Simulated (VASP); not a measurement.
# AlRh in VASP: work function with LDA

Aim: the work function of AlRh with LDA.

Everything below comes from runs of VASP 6.6.1. Logs are shortened: lines on timing, memory, paths and dates and some standing lists are left out, and cuts for length are marked.

## 1. Starting point

The cell holds a slab with vacuum, 12 atoms: a = 2.951 Å, b = 4.173 Å, c = 24.432 Å, α = 90.00°, β = 90.00°, γ = 90.00°.

The cell was built by a generator and needn't be a form met in nature.

## 2. Work function, LDA

INCAR

```
SYSTEM = AlRh
PREC     = Accurate       ! precision mode
ENCUT    = 520            ! plane-wave cutoff, eV
EDIFF    = 1E-7           ! SCF threshold, eV
ISMEAR   = 1              ! smearing method
SIGMA    = 0.1            ! smearing width, eV
LREAL    = .False.        ! projectors in reciprocal space
LASPH    = .True.         ! aspherical terms in the spheres
NELM     = 60             ! most SCF steps
ALGO     = Normal         ! electronic algorithm
ISIF     = 2              ! what is computed and relaxed
LWAVE    = .False.        ! write WAVECAR
LCHARG   = .True.         ! write CHGCAR
LDIPOL   = .True.       
IDIPOL   = 3            
DIPOL    = 0.5 0.5 0.500
LVHAR    = .True.       
LVACPOTAV= .True.       
KPAR     = 4
```

KPOINTS

```
Automatic mesh
0
Gamma
  13 9 1
  0 0 0
```

POSCAR

```
AlRh                                    
1.0
    2.9506300000      0.0000000000      0.0000000000
    0.0000000000      4.1728209200      0.0000000000
    0.0000000000      0.0000000000     24.4320719900
  Rh              Al            
     6     6
Direct
     0.0000000000000000    0.0000000000000000    0.2904076416242292
     0.0000000000000000    0.5000000000000000    0.3736110761962414
     0.0000000000000000    0.0000000000000000    0.4575626158476255
     0.0000000000000000    0.5000000000000000    0.5424373841523745
     0.0000000000000000    0.0000000000000000    0.6263848438037550
     0.0000000000000000    0.5000000000000000    0.7095923583757708
     0.5000000000000000    0.5000000000000000    0.2825374246308007
     0.5000000000000000    0.0000000000000000    0.3708811120550867
     0.5000000000000000    0.5000000000000000    0.4570893792320668
     0.5000000000000000    0.0000000000000000    0.5429106207679332
     0.5000000000000000    0.5000000000000000    0.6291148079449096
     0.5000000000000000    0.0000000000000000    0.7174625753691993
```

Potentials or basis: VASP PAW LDA potentials, release 64 (Rh_pv, Al).

On the command line:

```bash
cat potpaw_LDA.64/Rh_pv/POTCAR potpaw_LDA.64/Al/POTCAR > POTCAR
mpirun -np 4 vasp_std > vasp.out
```

OUTCAR:

```text
SYSTEM = AlRh
   PREC = Accurate
   ENCUT = 520
   EDIFF = 1E-7
   ISMEAR = 1
   LREAL = .False.
   LASPH = .True.
   NELM = 60
   ISIF = 2

 ion  position               nearest neighbor table
   1  0.000  0.000  0.290-   8 2.46   8 2.46   7 2.56   7 2.56   7 2.56   7 2.56   2 2.91   2 2.91

   2  0.000  0.500  0.374-   9 2.52   9 2.52   8 2.56   8 2.56   8 2.56   8 2.56   7 2.67   7 2.67
                             1 2.91   1 2.91   3 2.93   3 2.93
   3  0.000  0.000  0.458-  10 2.55  10 2.55   9 2.56   9 2.56   9 2.56   9 2.56   8 2.58   8 2.58
                             2 2.93   2 2.93   4 2.94   4 2.94
   4  0.000  0.500  0.542-   9 2.55   9 2.55  10 2.56  10 2.56  10 2.56  10 2.56  11 2.58  11 2.58
                             5 2.93   5 2.93   3 2.94   3 2.94
   5  0.000  0.000  0.626-  10 2.52  10 2.52  11 2.56  11 2.56  11 2.56  11 2.56  12 2.67  12 2.67
                             6 2.91   6 2.91   4 2.93   4 2.93
   6  0.000  0.500  0.710-  11 2.46  11 2.46  12 2.56  12 2.56  12 2.56  12 2.56   5 2.91   5 2.91

   7  0.500  0.500  0.283-   1 2.56   1 2.56   1 2.56   1 2.56   2 2.67   2 2.67   8 3.00   8 3.00

   8  0.500  0.000  0.371-   1 2.46   1 2.46   2 2.56   2 2.56   2 2.56   2 2.56   3 2.58   3 2.58
                             9 2.96   9 2.96   7 3.00   7 3.00
   9  0.500  0.500  0.457-   2 2.52   2 2.52   4 2.55   4 2.55   3 2.56   3 2.56   3 2.56   3 2.56
                            10 2.96  10 2.96   8 2.96   8 2.96
  10  0.500  0.000  0.543-   5 2.52   5 2.52   3 2.55   3 2.55   4 2.56   4 2.56   4 2.56   4 2.56
                             9 2.96   9 2.96  11 2.96  11 2.96
  11  0.500  0.500  0.629-   6 2.46   6 2.46   5 2.56   5 2.56   5 2.56   5 2.56   4 2.58   4 2.58
                            10 2.96  10 2.96  12 3.00  12 3.00
  12  0.500  0.000  0.717-   6 2.56   6 2.56   6 2.56   6 2.56   5 2.67   5 2.67  11 3.00  11 3.00

  LATTYP: Found a simple orthorhombic cell.
 ALAT       =     2.9506300000
 B/A-ratio  =     1.4142135476
 C/A-ratio  =     8.2802899686

  Lattice vectors:

 A1 = (   2.9506300000,   0.0000000000,   0.0000000000)
 A2 = (   0.0000000000,   4.1728209200,   0.0000000000)
 A3 = (   0.0000000000,   0.0000000000,  24.4320719900)

Analysis of symmetry for initial positions (statically):
=====================================================================
 Subroutine PRICEL returns:
 Original cell was already a primitive cell.

 Routine SETGRP: Setting up the symmetry group for a
 simple orthorhombic supercell.

 Subroutine GETGRP returns: Found  8 space group operations
 (whereof  4 operations were pure point group operations)
 out of a pool of  8 trial point group operations.

The static configuration has the point symmetry C_2v.
 The point group associated with its full space group is D_2h.

Analysis of symmetry for dynamics (positions and initial velocities):
=====================================================================
 Subroutine PRICEL returns:
 Original cell was already a primitive cell.

 Routine SETGRP: Setting up the symmetry group for a
 simple orthorhombic supercell.

 Subroutine GETGRP returns: Found  8 space group operations
 (whereof  4 operations were pure point group operations)
 out of a pool of  8 trial point group operations.

The dynamic configuration has the point symmetry C_2v.
 The point group associated with its full space group is D_2h.

 Subroutine INISYM returns: Found  8 space group operations
 (whereof  4 operations are pure point group operations),
 and found     1 'primitive' translations

----------------------------------------------------------------------------------------

                                     Primitive cell

  volume of cell :     300.8187

  direct lattice vectors                    reciprocal lattice vectors
     2.950630000  0.000000000  0.000000000     0.338910673  0.000000000  0.000000000
     0.000000000  4.172820920  0.000000000     0.000000000  0.239646038  0.000000000
     0.000000000  0.000000000 24.432071990     0.000000000  0.000000000  0.040929807

  length of vectors
     2.950630000  4.172820920 24.432071990     0.338910673  0.239646038  0.040929807

  position of ions in fractional coordinates (direct lattice)
     0.000000000  0.000000000  0.290407642
     0.000000000  0.500000000  0.373611076
     0.000000000  0.000000000  0.457562616
     0.000000000  0.500000000  0.542437384
     0.000000000  0.000000000  0.626384844
     0.000000000  0.500000000  0.709592358
     0.500000000  0.500000000  0.282537425
     0.500000000  0.000000000  0.370881112
     0.500000000  0.500000000  0.457089379
     0.500000000  0.000000000  0.542910621
     0.500000000  0.500000000  0.629114808
     0.500000000  0.000000000  0.717462575

  ion indices of the primitive-cell ions
   primitive index   ion index
                 1           1
                 2           2
                 3           3
                 4           4
                 5           5
                 6           6
                 7           7
                 8           8
                 9           9
                10          10
                11          11
                12          12

----------------------------------------------------------------------------------------

 KPOINTS: Automatic mesh

Automatic generation of k-mesh.
 Grid dimensions read from file:
 generate k-points for:   13    9    1

 Generating k-lattice:

  Cartesian coordinates                     Fractional coordinates (reciprocal lattice)
     0.026070052  0.000000000  0.000000000     0.076923077  0.000000000  0.000000000
     0.000000000  0.026627338  0.000000000     0.000000000  0.111111111  0.000000000
     0.000000000  0.000000000  0.040929807     0.000000000  0.000000000  1.000000000

  Length of vectors
     0.026070052  0.026627338  0.040929807

  Shift w.r.t. Gamma in fractional coordinates (k-lattice)
     0.000000000  0.000000000  0.000000000

 Subroutine IBZKPT returns following result:
 ===========================================

 Found     35 irreducible k-points:

 Following reciprocal coordinates:
            Coordinates               Weight
  0.000000  0.000000  0.000000      1.000000
  0.076923  0.000000  0.000000      2.000000
  0.153846  0.000000  0.000000      2.000000
  0.230769  0.000000  0.000000      2.000000
  0.307692  0.000000  0.000000      2.000000
  0.384615  0.000000  0.000000      2.000000
[... 16 lines left out ...]
  0.076923  0.333333  0.000000      4.000000
  0.153846  0.333333  0.000000      4.000000
 [... further k-points ...]
   k-points           NKPTS =     35   k-points in BZ     NKDIM =     35   number of bands    NBANDS=     64
   number of dos      NEDOS =    301   number of ions     NIONS =     12
   total plane-waves  NPLWV = 147456
   dimension x,y,z NGX =    24 NGY =   32 NGZ =  192
   dimension x,y,z NGXF=    48 NGYF=   64 NGZF=  384
   ions per type =               6   6
   NGX,Y,Z   is equivalent  to a cutoff of  13.52, 12.75, 13.06 a.u.
   NGXF,Y,Z  is equivalent  to a cutoff of  27.04, 25.50, 26.13 a.u.
 SYSTEM =  AlRh
   PREC   = accura    normal or accurate (medium, high low for compatibility)
   ISTART =      0    job   : 0-new  1-cont  2-samecut
   ICHARG =      2    charge: 1-file 2-atom 10-const
   ISPIN  =      1    spin polarized calculation?
   LNONCOLLINEAR =      F non collinear calculations
   LSORBIT =      F    spin-orbit coupling
   LASPH  =      T    aspherical Exc in radial PAW
   ENCUT  =  520.0 eV  38.22 Ry    6.18 a.u.   5.49  7.76 45.43*2*pi/ulx,y,z
   NELM   =     60;   NELMIN=  2; NELMDL= -5     # of ELM steps
   EDIFF  = 0.1E-06   stopping-criterion for ELM
   LREAL  =      F    real-space projection
   EDIFFG = 0.1E-05   stopping-criterion for IOM
   NSW    =      0    number of steps for IOM
   IBRION =     -1    ionic relax: 0-MD 1-quasi-New 2-CG
   NFREE  =      0    steps in history (QN), initial steepest desc. (CG)
   ISIF   =      2    stress and relaxation
   ISYM   =      2    0-nonsym 1-usesym 2-fastsym
   POTIM  = 0.5000    time-step for ionic-motion
   TEBEG  =    0.0;   TEEND  =   0.0 temperature during run
   PSTRESS=    0.0 pullay stress
   NELECT =     108.0000    total number of electrons
   NUPDOWN=      -1.0000    fix difference up-down
   EMIN   =  10.00;   EMAX   =-10.00  energy-range for DOS
   EFERMI =   0.00;   METHOD = LEGACY
   ISMEAR =     1;   SIGMA  =   0.10  broadening in eV -4-tet -1-fermi 0-gaus
   EFERMI_NEDOS =   21; number of points for ismear=-14 and -15
   IALGO  =     38    algorithm
   IMIX   =      4    mixing-type and parameters
     AMIX     =   0.40;   BMIX     =  1.00
     AMIX_MAG =   1.60;   BMIX_MAG =  1.00
  volume/ion in A,a.u.               =      25.07       169.17
  Fermi-wavevector in a.u.,A,eV,Ry     =   1.163540  2.198771 18.419898  1.353824
  Thomas-Fermi vector in A             =   2.300088
   LORBIT       =      0    0 simple, 1 ext, 2 COOP (PROOUT), +10 PAW based schemes
   GGA     = CA    functional components
   LHFCALC =     F    Hartree Fock is set to
   AEXX    =    0.0000 exact exchange contribution
   IVDW    =     0    specifies the selected vdW correction
   LEPSILON=     F    determine dielectric tensor
   LRPA    =     F    only Hartree local field effects (RPA)
 non-spin polarized calculation
 Methfessel and Paxton  Order N= 1 SIGMA  =   0.10
  energy-cutoff  :      520.00
  volume of cell :      300.82
 maximum number of plane-waves:      8181
 NGX is ok and might be reduce to    24
   NGX = 11   NGY = 15   NGZ = 91

 number of electron     107.9999975 magnetization

 dipolmoment           0.000000      0.000000      0.001169 electrons x Angstroem

 Free energy of the ion-electron system (eV)
  ---------------------------------------------------
  ext. energy  EPLUGINS =         0.00000000
  ---------------------------------------------------
  free energy    TOTEN  =       -87.37669520 eV

  energy without entropy =      -87.38017361  energy(sigma->0) =      -87.37785467

 E-fermi :   3.3969     XC(G=0):  -7.5456

 val. band max:        3.3806988320   @ k =   0.3846   0.1111   0.0000
 cond. band min:       3.4259639143   @ k =   0.2308   0.0000   0.0000
 fundamental gap:      0.0452650824
 Fermi energy:         3.3969259029

 k-point     1 :       0.0000    0.0000    0.0000
  band No.  band energies     occupation
      1     -43.0460      2.00000
      2     -43.0287      2.00000
      3     -42.9718      2.00000
      4     -42.9562      2.00000
      5     -42.9157      2.00000
      6     -42.9009      2.00000
[... 56 lines left out ...]
     63       7.8516      0.00000
     64       7.9555      0.00000

 k-point     2 :       0.0769    0.0000    0.0000
  band No.  band energies     occupation
      1     -43.0451      2.00000
      2     -43.0277      2.00000
      3     -42.9709      2.00000
      4     -42.9552      2.00000
      5     -42.9252      2.00000
      6     -42.9102      2.00000
[... 1530 lines left out ...]
     63       8.5610      0.00000
     64       8.7361      0.00000

 [... further k-points ...]

------------------------ aborting loop because EDIFF is reached ----------------------------------------

  FORCE on cell =-STRESS in cart. coord.  units (eV):
  Direction    XX          YY          ZZ          XY          YZ          ZX
  --------------------------------------------------------------------------------------
  -------------------------------------------------------------------------------------
  Total       -6.8424667     -5.2534460     -0.0355809      0.0000000      0.0000000      0.0000000
  in kB      -36.4433655    -27.9801510     -0.1895061      0.0000000      0.0000000      0.0000000
  external PRESSURE =     -21.5376742 kB  Pullay stress =       0.0000000 kB

 VOLUME and BASIS-vectors are now :
 -----------------------------------------------------------------------------
  energy-cutoff  :      520.00
  volume of cell :      300.82
      direct lattice vectors                 reciprocal lattice vectors
     2.950630000  0.000000000  0.000000000     0.338910673  0.000000000  0.000000000
     0.000000000  4.172820920  0.000000000     0.000000000  0.239646038  0.000000000
     0.000000000  0.000000000 24.432071990     0.000000000  0.000000000  0.040929807

 POSITION                                       TOTAL-FORCE (eV/Angst)
 -----------------------------------------------------------------------------------
      0.00000      0.00000      7.09526         0.000000      0.000000      0.000873
      0.00000      2.08641      9.12809         0.000000      0.000000     -0.008966
      0.00000      0.00000     11.17920         0.000000      0.000000     -0.005474
      0.00000      2.08641     13.25287         0.000000      0.000000      0.005474
      0.00000      0.00000     15.30388         0.000000      0.000000      0.008966
      0.00000      2.08641     17.33681         0.000000      0.000000     -0.000873
      1.47531      2.08641      6.90297         0.000000      0.000000      0.002416
      1.47531      0.00000      9.06139         0.000000      0.000000      0.001895
      1.47531      2.08641     11.16764         0.000000      0.000000      0.001008
      1.47531      0.00000     13.26443         0.000000      0.000000     -0.001008
      1.47531      2.08641     15.37058         0.000000      0.000000     -0.001895
      1.47531      0.00000     17.52910         0.000000      0.000000     -0.002416
 -----------------------------------------------------------------------------------
    total drift:                                0.000000      0.000000      0.260248

  FREE ENERGIE OF THE ION-ELECTRON SYSTEM (eV)
  ---------------------------------------------------
  free  energy   TOTEN  =       -87.3766951959 eV

  energy  without entropy=      -87.3801736130  energy(sigma->0) =      -87.37785467

 vacuum level on the upper side and lower side of the slab         8.558         8.541
```

Wall time 3 min (4 MPI ranks of Intel Xeon 6975P-C (Granite Rapids), shared host); peak memory 0.62 GiB.

Results:

```
Free energy                     : -87.3767 eV
Largest force                   : 0.009 eV/Å
Band gap on the k mesh          : none (metal or under the smearing width)
Work function of the upper face : 5.16 eV
Work function of the lower face : 5.14 eV
```

Forces on the atoms (eV/Å):
```
Rh   0.000  0.000  0.001
Rh   0.000  0.000 -0.009
Rh   0.000  0.000 -0.005
Rh   0.000  0.000  0.005
Rh   0.000  0.000  0.009
Rh   0.000  0.000 -0.001
Al   0.000  0.000  0.002
Al   0.000  0.000  0.002
Al   0.000  0.000  0.001
Al   0.000  0.000 -0.001
Al   0.000  0.000 -0.002
Al   0.000  0.000 -0.002
```

Levels at points of the mesh, in eV from the Fermi level:
```csv
k point,band 50,band 51,band 52,band 53,band 54,band 55,band 56,band 57,band 58,band 59
"(0.00, 0.00, 0.00)",-1.24,-1.21,-1.19,-1.14,-1.08,-0.83,-0.68,0.63,1.80,2.98
```
